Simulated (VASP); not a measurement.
# A VASP study of TaTeI (PBE + D3(BJ)): structure first, properties next, part 3 of 5

Aim: relax TaTeI, then compute properties on the relaxed cell. The cell is invented: other elements were put on sites of a known structure type. It may not be a known or stable phase.

VASP 6.6.1, plane waves and PAW; the level of theory is named at each step.

So far. Step 3 (Relaxing cell and atoms (PBE + D3(BJ))): It ends with forces that vanish by symmetry and a pressure of -0.04 GPa. Step 4 (Density, ELF and potential (PBE + D3(BJ))): In this run the pressure is -0.06 GPa, small enough to go on; single stress components reach 0.07 GPa.

## (5) Band structure (PBE + D3(BJ))

Level of this step: PBE with D3(BJ); plane waves and PAW (Ta_pv, Te, I); invented cell (VASP).

Levels along the symmetry lines show where the bands peak and cross; KPOINTS_OPT computes them in the converged potential.

File INCAR:

```
SYSTEM = TaTeI
PREC = Accurate
ENCUT = 400
EDIFF = 1E-06
NELM = 100
ISMEAR = 0
SIGMA = 0.05
LREAL = .FALSE.
ALGO = Normal
GGA = PE
IVDW = 12
NBANDS = 25
LORBIT = 11
LWAVE = .FALSE.
LCHARG = .FALSE.
```

File POSCAR:

```
TaTeI
1.0
    5.1666381252     -0.0000000002      0.0000000000
   -2.5833190681      4.4744398746      0.0000000000
    0.0000000000      0.0000000000      3.1925865917
Ta Te I
1 1 1
Direct
    0.0000000000      0.0000000000      0.0000000000
    0.6666666700      0.3333333300      0.5000000000
    0.3333333300      0.6666666700      0.5000000000
```

File KPOINTS:

```
Automatic mesh
0
Gamma
5 5 7
0 0 0
```

File KPOINTS_OPT:

```
Line mode
16
Line-mode
Reciprocal
  0.00000000   0.00000000   0.00000000 GAMMA
  0.50000000   0.00000000   0.00000000 M

  0.50000000   0.00000000   0.00000000 M
  0.33333333   0.33333333   0.00000000 K

  0.33333333   0.33333333   0.00000000 K
  0.00000000   0.00000000   0.00000000 GAMMA

  0.00000000   0.00000000   0.00000000 GAMMA
  0.00000000   0.00000000   0.50000000 A

  0.00000000   0.00000000   0.50000000 A
  0.50000000   0.00000000   0.50000000 L

  0.50000000   0.00000000   0.50000000 L
  0.33333333   0.33333333   0.50000000 H

  0.33333333   0.33333333   0.50000000 H
  0.00000000   0.00000000   0.50000000 A

  0.50000000   0.00000000   0.50000000 L
  0.50000000   0.00000000   0.00000000 M

  0.33333333   0.33333333   0.00000000 K
  0.33333333   0.33333333   0.50000000 H
```

PAW data sets: Ta_pv, Te and I (PBE family, release 64).

The run is started by

```console
> mpirun -np 1 vasp_std
```

Log:

```text
[... set-up lines as in an earlier step ...]
 entering main loop
       N       E                     dE             d eps       ncg     rms          rms(c)
DAV:   1     0.133454869721E+03    0.13345E+03   -0.92865E+03  1000   0.692E+02
DAV:   2    -0.714671334628E+01   -0.14060E+03   -0.13497E+03  1297   0.193E+02
DAV:   3    -0.132448457930E+02   -0.60981E+01   -0.60261E+01  1208   0.380E+01
DAV:   4    -0.133249147533E+02   -0.80069E-01   -0.80038E-01  1239   0.474E+00
DAV:   5    -0.133266439609E+02   -0.17292E-02   -0.17292E-02  1234   0.712E-01    0.186E+01
DAV:   6    -0.126981343994E+02    0.62851E+00   -0.43540E+00  1111   0.689E+00    0.102E+01
DAV:   7    -0.125550992927E+02    0.14304E+00   -0.18425E+00  1103   0.361E+00    0.660E+00
DAV:   8    -0.124764305574E+02    0.78669E-01   -0.47917E-01  1175   0.248E+00    0.161E+00
DAV:   9    -0.124718422465E+02    0.45883E-02   -0.22734E-02  1121   0.584E-01    0.599E-01
DAV:  10    -0.124715333032E+02    0.30894E-03   -0.94467E-04  1269   0.142E-01    0.289E-01
DAV:  11    -0.124713594444E+02    0.17386E-03   -0.50514E-04  1132   0.103E-01    0.542E-02
DAV:  12    -0.124713504730E+02    0.89714E-05   -0.59983E-05  1287   0.264E-02    0.208E-02
DAV:  13    -0.124713482826E+02    0.21904E-05   -0.52574E-06  1173   0.998E-03    0.105E-02
DAV:  14    -0.124713486238E+02   -0.34125E-06   -0.49600E-07   654   0.274E-03
   1 F= -.14070258E+02 E0= -.14064795E+02  d E =-.109245E-01
 Start KPOINTS_OPT (optional k-point list driver)
k-point batch [1-20\144]
       N       E                     dE             ncg
DAV:   1     0.794165872479E+03   -0.37329E+04     1008
DAV:   2    -0.202422661044E+04   -0.28184E+04     1262
DAV:   3    -0.214154604268E+04   -0.11732E+03     1258
DAV:   4    -0.214319106378E+04   -0.16450E+01     1224
DAV:   5    -0.214323155668E+04   -0.40493E-01     1301
DAV:   6    -0.214323296543E+04   -0.14088E-02     1336
DAV:   7    -0.214323301506E+04   -0.49630E-04     1245
DAV:   8    -0.214323301701E+04   -0.19481E-05     1096
DAV:   9    -0.214323301708E+04   -0.70355E-07      828
[...]
k-point batch [141-144\144]
       N       E                     dE             ncg
DAV:   1     0.858485403452E+04   -0.31378E+04      200
DAV:   2     0.803488649620E+04   -0.54997E+03      244
DAV:   3     0.801049418945E+04   -0.24392E+02      238
DAV:   4     0.801016946915E+04   -0.32472E+00      221
DAV:   5     0.801016178040E+04   -0.76888E-02      237
DAV:   6     0.801016149876E+04   -0.28164E-03      263
DAV:   7     0.801016148998E+04   -0.87748E-05      245
DAV:   8     0.801016148973E+04   -0.25089E-06      191
```

Run time: 2.3 min. Hardware: 1 MPI rank of Intel Xeon Platinum 8488C (Sapphire Rapids), shared host; peak memory 0.21 GiB.

From OUTCAR (step 5):

```text
   k-points           NKPTS =     20   k-points in BZ     NKDIM =     20   number of bands    NBANDS=     25

   NELECT =      24.0000    total number of electrons

 E-fermi :   8.5835

 k-point     1 :       0.0000    0.0000    0.0000
  band No.  band energies     occupation
    ...
      7       1.7969      2.00000
      8       5.4776      2.00000
      9       5.4776      2.00000
     10       5.5599      2.00000
     11       7.5538      2.00000
     12       8.7692      0.00000
     13       9.9384      0.00000
     14       9.9384      0.00000
     15       9.9703      0.00000
     16       9.9703      0.00000
    ...

 Edisp (eV)   -1.59891

  Total      -0.01844    -0.01844    -0.03533     0.00000     0.00000     0.00000
  in kB      -0.40020    -0.40020    -0.76685     0.00000     0.00000     0.00000
  external pressure =       -0.52 kB  Pullay stress =        0.00 kB

 POSITION                                       TOTAL-FORCE (eV/Angst)
 -----------------------------------------------------------------------------------
      0.00000      0.00000      0.00000         0.000000     -0.000000      0.000000
      2.58332      1.49148      1.59629        -0.000000      0.000000      0.000000
     -0.00000      2.98296      1.59629         0.000000     -0.000000      0.000000
 -----------------------------------------------------------------------------------
    total drift:                                0.000006     -0.000003     -0.000000

  FREE ENERGIE OF THE ION-ELECTRON SYSTEM (eV)
  ---------------------------------------------------
  free  energy   TOTEN  =       -14.0702575804 eV

  energy  without entropy=      -14.0593330536  energy(sigma->0) =      -14.06479532

[... 8 parts as in an earlier step ...]

[... 8 further parts left out ...]
```

Spin-orbit coupling is off here; it can split and shift levels that hold much weight on Ta, Te and I by tenths of an eV or more.

This step gave:

| Item | Value |
| --- | --- |
| bands | 25 |
| pressure | -0.05224 GPa |

The electronic bands at the labelled points (eV, zero at the Fermi level; # counts the bands kept in this run):

```
          point     #3     #4     #5     #6     #7     #8     #9   #10
              Γ  -3.11  -3.11  -3.02  -1.03   0.19   1.35   1.35  1.39
0.47 of the way  -4.14  -2.72  -1.81  -1.05   0.82   1.36   1.47  1.64
              M  -2.25  -2.08  -1.57  -1.01   0.06   1.12   1.33  1.65
0.53 of the way  -3.10  -2.11  -0.94  -0.66   0.13   0.60   0.90  1.87
              K  -3.51  -2.41  -0.88   0.26   0.29   0.37   0.43  0.96
0.53 of the way  -4.39  -2.38  -1.79  -1.04   0.76   1.14   1.68  1.68
              Γ  -3.11  -3.11  -3.02  -1.03   0.19   1.35   1.35  1.39
0.47 of the way  -5.00  -3.16  -3.16  -1.40  -1.06   0.59   0.59  1.48
              A  -5.09  -4.19  -3.31  -3.31  -1.02  -1.02   2.21  2.57
0.47 of the way  -4.92  -4.86  -2.05  -1.80  -0.71   0.08   0.28  0.54
              L  -5.79  -4.21  -1.20  -1.16  -0.04   0.00   0.87  1.03
0.47 of the way  -5.78  -3.96  -1.84  -1.54   0.05   0.31   0.70  0.98
              H  -5.78  -3.29  -2.80  -1.93   0.33   0.35   0.66  1.49
0.47 of the way  -5.23  -4.61  -1.59  -0.90  -0.72  -0.31  -0.08  0.54
              A  -5.09  -4.19  -3.31  -3.31  -1.02  -1.02   2.21  2.57
      jump to L  -5.79  -4.21  -1.20  -1.16  -0.04   0.00   0.87  1.03
0.47 of the way  -4.78  -3.34  -1.45  -1.23  -0.24   0.18   0.35  0.90
              M  -2.25  -2.08  -1.57  -1.01   0.06   1.12   1.33  1.65
      jump to K  -3.51  -2.41  -0.88   0.26   0.29   0.37   0.43  0.96
0.53 of the way  -4.11  -3.01  -2.98  -0.55  -0.37   0.17   0.25  1.22
              H  -5.78  -3.29  -2.80  -1.93   0.33   0.35   0.66  1.49
```

Of the projections kept (Ta, Te, I), the largest for each band there, as a share of the weight inside these atoms' spheres; weight between the spheres isn't counted:

```
point       #3       #4       #5       #6       #7       #8       #9      #10
    Γ  Te 0.50  Te 0.50  Ta 0.92   I 0.82  Ta 0.83  Ta 0.87  Ta 0.87  Ta 0.99
    M  Ta 0.55  Ta 0.60  Te 0.42   I 0.72  Ta 0.89  Te 0.42  Ta 0.98  Ta 0.61
    K  Te 0.73  Ta 0.83   I 0.81  Ta 0.51  Ta 0.85  Ta 0.60  Ta 0.84  Te 0.57
    Γ  Te 0.50  Te 0.50  Ta 0.92   I 0.82  Ta 0.83  Ta 0.87  Ta 0.87  Ta 0.99
    A   I 0.73  Te 0.55  Ta 0.56  Ta 0.56  Ta 0.91  Ta 0.91  Ta 0.84  Ta 0.70
    L  Te 0.80   I 0.56  Ta 0.55  Ta 0.86  Ta 0.98  Ta 0.69  Ta 0.42  Te 0.61
```

There is no gap at this level.

## (6) Density of states (PBE + D3(BJ))

Here the states are counted by energy and projected on the atoms. The mesh is finer than in the run before.

Edit INCAR of step 5 so:

```diff
@@ -5,3 +5,3 @@
 NELM = 100
-ISMEAR = 0
+ISMEAR = -5
 SIGMA = 0.05
@@ -15 +15,2 @@
 LCHARG = .FALSE.
+NEDOS = 2001
```

POSCAR is that of step 5.

File KPOINTS:

```
Automatic mesh
0
Gamma
8 8 10
0 0 0
```

The run is started by

```console
> mpirun -np 1 vasp_std
```

Log:

```text
[... set-up lines as in an earlier step ...]
 entering main loop
       N       E                     dE             d eps       ncg     rms          rms(c)
DAV:   1     0.130899979428E+03    0.13090E+03   -0.93400E+03  3008   0.691E+02
DAV:   2    -0.724152292087E+01   -0.13814E+03   -0.13305E+03  3787   0.191E+02
DAV:   3    -0.132272033683E+02   -0.59857E+01   -0.59166E+01  3691   0.377E+01
DAV:   4    -0.133058507272E+02   -0.78647E-01   -0.78609E-01  3572   0.467E+00
DAV:   5    -0.133075181460E+02   -0.16674E-02   -0.16677E-02  3796   0.699E-01    0.182E+01
DAV:   6    -0.127859628011E+02    0.52156E+00   -0.52529E+00  3366   0.706E+00    0.100E+01
DAV:   7    -0.125840602671E+02    0.20190E+00   -0.20283E+00  3279   0.382E+00    0.670E+00
DAV:   8    -0.125170446357E+02    0.67016E-01   -0.39993E-01  3519   0.237E+00    0.155E+00
DAV:   9    -0.125158610700E+02    0.11836E-02   -0.90076E-03  3441   0.440E-01    0.894E-01
DAV:  10    -0.125147738846E+02    0.10872E-02   -0.67660E-03  3545   0.306E-01    0.127E-01
DAV:  11    -0.125147345595E+02    0.39325E-04   -0.16970E-04  3515   0.563E-02    0.716E-02
DAV:  12    -0.125147384235E+02   -0.38639E-05   -0.20835E-05  3759   0.182E-02    0.282E-02
DAV:  13    -0.125147380481E+02    0.37536E-06   -0.22001E-06  2863   0.794E-03
   1 F= -.14113647E+02 E0= -.14113647E+02  d E =0.000000E+00
 -----------------------------------------------------------------------------
|                                                                             |
|           W    W    AA    RRRRR   N    N  II  N    N   GGGG   !!!           |
|           W    W   A  A   R    R  NN   N  II  NN   N  G    G  !!!           |
|           W    W  A    A  R    R  N N  N  II  N N  N  G       !!!           |
|           W WW W  AAAAAA  RRRRR   N  N N  II  N  N N  G  GGG   !            |
|           WW  WW  A    A  R   R   N   NN  II  N   NN  G    G                |
|           W    W  A    A  R    R  N    N  II  N    N   GGGG   !!!           |
|                                                                             |
|     Tetrahedron method does not include variations of the Fermi             |
|     occupations, so forces and stress will be inaccurate. We suggest        |
|     using a different smearing scheme ISMEAR = 1 or 2 for metals in         |
|     relaxations.                                                            |
|                                                                             |
 -----------------------------------------------------------------------------
```

The job ended after 84 s (1 MPI rank; peak memory 0.24 GiB).

OUTCAR, selected parts (step 6):

```text
   k-points           NKPTS =     60   k-points in BZ     NKDIM =     60   number of bands    NBANDS=     25

   NELECT =      24.0000    total number of electrons

 E-fermi :   8.6731

 k-point     1 :       0.0000    0.0000    0.0000
  band No.  band energies     occupation
    ...
      7       1.7915      2.00000
      8       5.4690      2.00000
      9       5.4690      2.00000
     10       5.5345      2.00000
     11       7.5477      2.00000
     12       8.7924      0.00000
     13       9.9883      0.00000
     14       9.9883      0.00000
     15       9.9898      0.00000
     16       9.9898      0.00000
    ...

 Edisp (eV)   -1.59891

  Total      -0.03307    -0.03307    -0.95700     0.00000    -0.00000     0.00000
  in kB      -0.71791    -0.71791   -20.77471     0.00000    -0.00000     0.00000
  external pressure =       -7.40 kB  Pullay stress =        0.00 kB

 POSITION                                       TOTAL-FORCE (eV/Angst)
 -----------------------------------------------------------------------------------
      0.00000      0.00000      0.00000        -0.000000      0.000000      0.000000
      2.58332      1.49148      1.59629         0.000000     -0.000000      0.000000
     -0.00000      2.98296      1.59629        -0.000000      0.000000      0.000000
 -----------------------------------------------------------------------------------
    total drift:                                0.000006     -0.000003     -0.000000

  FREE ENERGIE OF THE ION-ELECTRON SYSTEM (eV)
  ---------------------------------------------------
  free  energy   TOTEN  =       -14.1136470047 eV

  energy  without entropy=      -14.1136470047  energy(sigma->0) =      -14.11364700

[... 6 parts as in an earlier step ...]

[... 10 further parts left out ...]
```

The DOS at the Fermi level is high for the number of transition-metal atoms. It is one value on this mesh and may be a narrow spike; if it stands, a magnetic instability is possible, which a run without spin can't show. With tetrahedra the forces and stress of a metal are not exact derivatives of the energy.

Numbers from this step:

| Property | Result |
| --- | --- |
| SCF cycles | 13 |
| irreducible k-points | 60 |
| free energy (TOTEN) | -14.11 eV |
| Fermi energy | 8.673 eV |
| pressure | -0.7404 GPa |
| DOS at the Fermi level, one point of the energy grid | 2.979 states/eV/cell |

The density of states has structure finer than the step of the table below, so its rows give means over 0.5 eV, whole bins alone (the curve runs from -12.0 to 3.74 eV). Peaks (eV: height): total 0.10: 4.51, 0.42: 5.28, 0.90: 4.71, 1.62: 4.49; Ta d 0.10: 2.38, 0.42: 2.73, 0.90: 2.41, 1.38: 2.27; Te p -2.07: 0.604, 1.62: 0.583, 2.05: 0.621, 2.53: 0.565; I p -6.84: 0.665, -6.28: 0.626, -5.99: 0.660, -2.07: 0.676; I d 0.42: 0.0561, 0.90: 0.0557, 1.62: 0.0655, 2.05: 0.0536.

States under -12.0 eV and over 3.7 eV are left out. Density of states against energy, zero at the Fermi level; means over each step; values in states/eV/cell:

```
energy (eV)    total     Ta d     Te p      I p      I d     Te s
      -11.5    0.906  0.00417  0.00755   0.0254  0.00129    0.520
      -11.0    0.406  0.00118  0.00392  0.00923   4.9e-4    0.229
      -10.5    0.182   2.5e-4  0.00157  0.00272   1.8e-4    0.104
      -10.0   0.0316        0   1.5e-4   2.4e-4        0   0.0186
       -9.5        0        0        0        0        0        0
       -9.0        0        0        0        0        0        0
       -8.5  0.00757   7.7e-6   9.6e-4  0.00155        0   1.7e-5
       -8.0    0.341  0.00126   0.0433   0.0749   2.2e-4  0.00128
       -7.5    0.954  0.00820    0.120    0.239  0.00124  0.00385
       -7.0     1.91   0.0335    0.222    0.552  0.00340  0.00461
       -6.5     1.50   0.0401    0.183    0.431  0.00350   0.0130
       -6.0     1.93   0.0534    0.237    0.533  0.00645   0.0366
       -5.5     1.72   0.0512    0.268    0.411  0.00740   0.0365
       -5.0     1.46   0.0638    0.222    0.364  0.00634   0.0394
       -4.5     1.25   0.0650    0.177    0.299  0.00678   0.0516
       -4.0     1.58    0.111    0.225    0.303   0.0140   0.0491
       -3.5     1.46    0.129    0.267    0.208   0.0157   0.0301
       -3.0     1.35    0.187    0.227    0.174   0.0181   0.0118
       -2.5     2.02    0.340    0.310    0.295   0.0228   0.0274
       -2.0     2.63    0.572    0.341    0.404   0.0242   0.0447
       -1.5     2.20    0.513    0.255    0.337   0.0212   0.0291
       -1.0     1.85    0.521    0.141    0.250   0.0226   0.0143
       -0.5     2.62     1.06    0.169    0.154   0.0301   0.0303
        0.0     3.29     1.65    0.157    0.158   0.0344   0.0320
        0.5     4.30     2.23    0.220    0.236   0.0446   0.0380
        1.0     4.04     2.10    0.284    0.248   0.0472   0.0149
        1.5     3.73     1.66    0.456    0.315   0.0539   0.0103
        2.0     3.11     1.09    0.536    0.349   0.0479  0.00691
        2.5     2.39    0.693    0.483    0.218   0.0364  0.00362
        3.0    0.759    0.143    0.103   0.0611   0.0213   6.2e-4
```

The finer mesh and the other smearing move the Fermi level by +0.09 eV from the 5×5×7 run, one measure of the sampling error in the zero of the bands above. Of the states within 0.3 eV of the Fermi level, the largest shares in the PAW spheres are Ta d 50 %. The rest lies in smaller channels or between the spheres.

(Continued in part 4 of 5.)

[Lines on the potential files, build, host, timing and source positions are cut from VASP's logs without a mark.]

[Logs are printed without paths, hosts, clocks, repeated set-up lines and the standing remarks that a program may print on its own settings, such as how far it seeks lower states.]

[Hosts, paths, dates, database ids (printed as entryN), source tags and the programs' standing remarks are cut or masked in the printed files.]

[A measured line is paired with the nearest computed mode of its activity, which favours agreement.]

[In band tables of VASP the shares of atoms and orbitals are scaled to a sum of 1 inside the atoms' spheres.]
